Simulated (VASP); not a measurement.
Input of a VASP 6.6.1 run:

Contents of INCAR:

```
ALGO     = Fast           # electronic algorithm
EDIFF    = 1E-6           # SCF threshold, eV
ENCUT    = 520            # plane-wave cutoff, eV
GGA      = PE             # functional
ISIF     = 2              # what is computed and relaxed
ISMEAR   = 0              # smearing method
LASPH    = True           # aspherical terms in the spheres
LCHARG   = False          # write CHGCAR
LREAL    = False          # projectors in reciprocal space
LWAVE    = False          # write WAVECAR
NBANDS   = 17             # bands
NELM     = 80             # most SCF steps
PREC     = Accurate       # precision mode
SIGMA    = 0.1            # smearing width, eV
```

File KPOINTS:

```
k-points
0
Gamma
  6 6 6
```

POSCAR

```
GaF
1.0
    0.0000000000      2.8533292094      2.8533292094
    2.8533292094      0.0000000000      2.8533292094
    2.8533292094      2.8533292094      0.0000000000
Ga F
1 1
Direct
    0.2500000000      0.2500000000      0.2500000000
    0.0000000000      0.0000000000      0.0000000000
```

Potentials or basis: VASP PAW PBE potentials, release 64 (Ga_d, F).

The run is started by

```console
$ cat potpaw_PBE.64/Ga_d/POTCAR potpaw_PBE.64/F/POTCAR > POTCAR
$ mpirun -np 1 vasp_std > vasp.out
```

Problem. Estimate the band gap on the k mesh.

Solution. 2.30 eV, indirect (least direct gap 2.31 eV).

Problem. Estimate the pressure.

Solution. -0.2 GPa.

A k mesh can miss the band edges.

Cost: the PBE single point behind this (2 atoms in its input) took 9.6 s of wall time on one MPI rank of Intel Xeon 6975P-C (Granite Rapids). The host was shared with other jobs, which can slow a run.
